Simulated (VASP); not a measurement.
Here is the system:

```
CuI
1.0
    4.23947     0.00000     0.00000
   -2.11973     3.67149     0.00000
    0.00000     0.00000     6.98533
Cu I
2 2
Direct
  0.33333   0.66667   0.00105
  0.66667   0.33333   0.50105
  0.33333   0.66667   0.37395
  0.66667   0.33333   0.87395
```

Calculation: r2SCAN meta-GGA, VASP's PBE PAW potentials (set 64) (plane waves; VASP). Numerical set-up: 400 eV cut-off, 7×7×4 Γ-centred mesh, tetrahedra with Blöchl corrections, potentials Cu I.

**Question.** The job: CuI (relaxed from the wurtzite structure, space group P6_3mc), 4 atoms, r2SCAN, static run followed by bands along nine high-symmetry lines (6 k-points each), 400 eV, 7×7×4 Γ-centred mesh. Roughly how much core time does it take on a busy server core?

**Answer.** About 4 core-minutes (one run on a shared machine, a rough figure). Besides the band lines, it had 24 irreducible k-points, 22 bands, up to 1992 plane waves and 19 electronic steps.

The structure was generated: CuI was put into the wurtzite type (P6_3mc), which need not be its known phase. It was relaxed first, which changed the volume by -11 %.
